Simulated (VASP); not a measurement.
Set up this calculation in VASP 6.6.1, as the native input.

| Quantity | Value |
| --- | --- |
| Task | single point |
| Functional | PBE |
| Potentials or basis | VASP PAW PBE potentials, release 64 (Y_sv, F) |
| Cutoff | 520 eV |
| k mesh | 6 × 4 × 4 |
| Occupations | gaussian, width 0.2 eV |
| Spin | no spin polarisation |
| Dipole correction | no |
| Further INCAR settings | ALGO = Normal; EDIFF = 1e-07; NBANDS = 46 |

The structure of YF lies in POSCAR:

```
YF
1.0
   -0.0015168222      3.7109978294      0.0024923131
    0.0025996818      0.0039927111      5.7279352038
    7.4405548645     -0.0030735810      0.0031409886
Y F
4 4
Direct
    0.0001118816      0.7331984296      0.2500559127
    0.0000976669      0.7332124340      0.7500319268
    0.4998894940      0.2667777644     -0.0000429703
    0.4999096502      0.2667946740      0.4999481049
    0.0000500760     -0.0026291033      0.4999853099
    0.0000583629     -0.0026030334     -0.0000257046
    0.4999456442      0.0026460718      0.2500248637
    0.4999372243      0.0026027628      0.7500225567
```

These files were run (other wordings do the same):

INCAR

```
SYSTEM = YF
PREC = Accurate ; ENCUT = 520
EDIFF = 1E-7 ; ISMEAR = 0
SIGMA = 0.2 ; LREAL = .FALSE.
LASPH = .TRUE. ; NELM = 100
ALGO = Normal ; ISIF = 2
LWAVE = .FALSE. ; LCHARG = .TRUE.
GGA = PE ; LELF = .TRUE.
LVHAR = .TRUE. ; NBANDS = 46
```

KPOINTS

```
regular mesh
0
G
  6 4 4
  0 0 0
```

Potentials or basis: VASP PAW PBE potentials, release 64 (Y_sv, F).

Launch:

```sh
$ cat potpaw_PBE.64/Y_sv/POTCAR potpaw_PBE.64/F/POTCAR > POTCAR
$ mpirun -np 1 vasp_std > vasp.out
```

It gave:

- Pressure: -0.1 GPa
- Largest force: 0.016 eV/Å
- Band gap on the k mesh: zero (bands 36 and 37 overlap by 0.11 eV)

Run time: 4 min on 1 thread of Intel(R) Xeon(R) 6975P-C (Granite Rapids) (shared host), peak memory 0.45 GiB.
